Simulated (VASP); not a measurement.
Computed with PBEsol GGA + U (Dudarev), VASP's PBE PAW potentials (set 64) (plane waves; VASP).

A VASP calculation is set up with these files.

File KPOINTS:
```
Automatic
0
G
 9 9 1
0 0 0
```

**POSCAR**
```
MnO
1
    3.1894300000     0.0000000000     0.0000000000
   -3.1894300000     3.1894300000     0.0000000000
    0.0000000000     0.0000000000    22.6717000000
Mn O
4 4
Direct
  0.0000000000   0.0000000000   0.4509540000
  0.0000000000   0.5000000000   0.3528630000
  0.0000000000   0.0000000000   0.6471370000
  0.0000000000   0.5000000000   0.5490460000
  0.0000000000   0.5000000000   0.4509540000
  0.0000000000   0.0000000000   0.3528630000
  0.0000000000   0.5000000000   0.6471370000
  0.0000000000   0.0000000000   0.5490460000
```

INCAR:
```
NELM=100   # most electronic steps
LWAVE=.FALSE.
LDAUU=3.9 0
ISIF=2   # forces and stress, cell fixed
LDAUL=2 -1
LDAU=.TRUE.
ENCUT=400   # plane-wave cut-off (eV)
ISPIN=2
ALGO=Normal
ISMEAR=0
SYSTEM=MnO
LORBIT=11
LCHARG=.FALSE.
PREC=Accurate
LMAXMIX=4
EDIFF=1E-6
LREAL=.FALSE.
LDAUJ=0 0
LASPH=.TRUE.
LDAUTYPE=2   # Dudarev
GGA=PS   # PBEsol
SIGMA=0.2   # width (eV)
```

POTCAR, in this order: Mn_pv O (PBE.64 set). Program: vasp_std. The INCAR's line for the spin-polarised start is left out here.

The resulting files:

**OSZICAR**
```
       N       E                     dE             d eps       ncg     rms          rms(c)
DAV:   1     0.757551990618E+03    0.75755E+03   -0.39540E+04  3812   0.119E+03
DAV:   2     0.224632888213E+02   -0.73509E+03   -0.69258E+03  3562   0.373E+02
DAV:   3    -0.633931504289E+02   -0.85856E+02   -0.84378E+02  3694   0.129E+02
DAV:   4    -0.660866045532E+02   -0.26935E+01   -0.26665E+01  3728   0.237E+01
DAV:   5    -0.661362387383E+02   -0.49634E-01   -0.49592E-01  3681   0.343E+00    0.273E+01
DAV:   6    -0.612056976616E+02    0.49305E+01   -0.76464E+01  3769   0.521E+01    0.274E+01
DAV:   7    -0.625878425980E+02   -0.13821E+01   -0.73239E+00  3451   0.166E+01    0.179E+01
DAV:   8    -0.616401310813E+02    0.94771E+00   -0.18033E+00  3912   0.702E+00    0.134E+01
DAV:   9    -0.620298786431E+02   -0.38975E+00   -0.75848E-01  3623   0.562E+00    0.339E+00
DAV:  10    -0.622139477191E+02   -0.18407E+00   -0.22761E-01  3832   0.293E+00    0.214E+00
DAV:  11    -0.625199715481E+02   -0.30602E+00   -0.99601E-02  3721   0.130E+00    0.190E+00
DAV:  12    -0.629539351713E+02   -0.43396E+00   -0.15459E-01  3563   0.128E+00    0.159E+00
DAV:  13    -0.633642779053E+02   -0.41034E+00   -0.28759E-01  3521   0.169E+00    0.898E-01
DAV:  14    -0.637247699686E+02   -0.36049E+00   -0.36076E-01  3479   0.172E+00    0.441E-01
DAV:  15    -0.638603039210E+02   -0.13553E+00   -0.47758E-02  3631   0.570E-01    0.247E-01
DAV:  16    -0.639202816098E+02   -0.59978E-01   -0.18788E-02  3629   0.400E-01    0.152E-01
DAV:  17    -0.639343793033E+02   -0.14098E-01   -0.74781E-03  3544   0.309E-01    0.138E-01
DAV:  18    -0.639408159966E+02   -0.64367E-02   -0.12636E-03  3378   0.155E-01    0.890E-02
DAV:  19    -0.639454177477E+02   -0.46018E-02   -0.63104E-04  3491   0.110E-01    0.518E-02
DAV:  20    -0.639480289903E+02   -0.26112E-02   -0.39752E-04  3566   0.663E-02    0.275E-02
DAV:  21    -0.639502022872E+02   -0.21733E-02   -0.16550E-04  3602   0.405E-02    0.200E-02
DAV:  22    -0.639509785302E+02   -0.77624E-03   -0.71209E-05  3570   0.312E-02    0.186E-02
DAV:  23    -0.639511637424E+02   -0.18521E-03   -0.24121E-05  3230   0.154E-02    0.837E-03
DAV:  24    -0.639513580674E+02   -0.19433E-03   -0.37692E-05  3127   0.138E-02    0.587E-03
DAV:  25    -0.639514453776E+02   -0.87310E-04   -0.61180E-06  3122   0.597E-03    0.359E-03
DAV:  26    -0.639515285014E+02   -0.83124E-04   -0.59398E-06  2881   0.442E-03    0.148E-03
DAV:  27    -0.639516011480E+02   -0.72647E-04   -0.38489E-06  2847   0.295E-03    0.103E-03
DAV:  28    -0.639516621808E+02   -0.61033E-04   -0.65800E-07  2532   0.197E-03    0.119E-03
DAV:  29    -0.639516807394E+02   -0.18559E-04   -0.52168E-07  2489   0.150E-03    0.731E-04
DAV:  30    -0.639516879833E+02   -0.72438E-05   -0.38723E-07  2499   0.127E-03    0.480E-04
DAV:  31    -0.639516895287E+02   -0.15454E-05   -0.64851E-08  2557   0.749E-04    0.374E-04
DAV:  32    -0.639516901563E+02   -0.62755E-06   -0.28210E-08  2472   0.561E-04
   1 F= -.63951690E+02 E0= -.63950003E+02  d E =-.337449E-02  mag=    20.0000
```

**OUTCAR**
```
------------------------ aborting loop because EDIFF is reached ----------------------------------------
  FORCE on cell =-STRESS in cart. coord.  units (eV):
  Direction    XX          YY          ZZ          XY          YZ          ZX
  --------------------------------------------------------------------------------------
  Total       -9.9225659     -9.9225659     -4.7409496      0.0000000     -0.0000000     -0.0000000
  in kB      -68.9325490    -68.9325490    -32.9356082      0.0000000     -0.0000000     -0.0000000
  external PRESSURE =     -56.9335687 kB  Pullay stress =       0.0000000 kB
  volume of cell :      230.63
      direct lattice vectors                 reciprocal lattice vectors
     3.189430000  0.000000000  0.000000000     0.313535647  0.313535647  0.000000000
    -3.189430000  3.189430000  0.000000000     0.000000000  0.313535647  0.000000000
     0.000000000  0.000000000 22.671700000     0.000000000  0.000000000  0.044107853
 POSITION                                       TOTAL-FORCE (eV/Angst)
 -----------------------------------------------------------------------------------
      0.00000      0.00000     10.22389        -0.000000     -0.000000     -0.082581
     -1.59472      1.59472      8.00000         0.000000     -0.000000      0.260880
      0.00000      0.00000     14.67170        -0.000000      0.000000     -0.260880
     -1.59472      1.59472     12.44781         0.000000     -0.000000      0.082581
     -1.59472      1.59472     10.22389         0.000000      0.000000     -0.068066
      0.00000      0.00000      8.00000         0.000000     -0.000000      0.010125
     -1.59472      1.59472     14.67170        -0.000000      0.000000     -0.010125
      0.00000      0.00000     12.44781         0.000000     -0.000000      0.068066
 -----------------------------------------------------------------------------------
    total drift:                               -0.000000      0.000000      0.000000
  FREE ENERGIE OF THE ION-ELECTRON SYSTEM (eV)
  ---------------------------------------------------
  free  energy   TOTEN  =       -63.9516901563 eV

  energy  without entropy=      -63.9483156627  energy(sigma->0) =      -63.95000291

 total charge

# of ion       s       p       d       tot
------------------------------------------
    1        0.208   6.179   4.942  11.329
    2        0.203   6.155   4.902  11.260
    3        0.203   6.155   4.902  11.260
    4        0.208   6.179   4.942  11.329
    5        1.576   3.432   0.000   5.008
    6        1.575   3.393   0.000   4.968
    7        1.575   3.393   0.000   4.968
    8        1.576   3.432   0.000   5.008
--------------------------------------------------
tot          7.125  38.319  19.687  65.131

 magnetization (x)

# of ion       s       p       d       tot
------------------------------------------
    1        0.032   0.026   4.554   4.612
    2        0.041   0.030   4.553   4.624
    3        0.041   0.030   4.553   4.624
    4        0.032   0.026   4.554   4.612
    5        0.023   0.125   0.000   0.148
    6        0.016   0.074   0.000   0.090
    7        0.016   0.074   0.000   0.090
    8        0.023   0.125   0.000   0.148
--------------------------------------------------
tot          0.224   0.508  18.215  18.948
```
(Selected blocks of OUTCAR.)

At this cut-off the stress carries a Pulay error, which pulls relaxed volumes low. The cell holds a wide vacuum, so values per volume refer to the whole cell. The run has a spin-polarised start. Other spin orders were not tried in this run.

The cell is an unrelaxed four-layer (001) slab of slightly strained rock-salt MnO, with vacuum. The result is the ferromagnetic high-spin state, whereas bulk MnO is antiferromagnetic in its ground state.
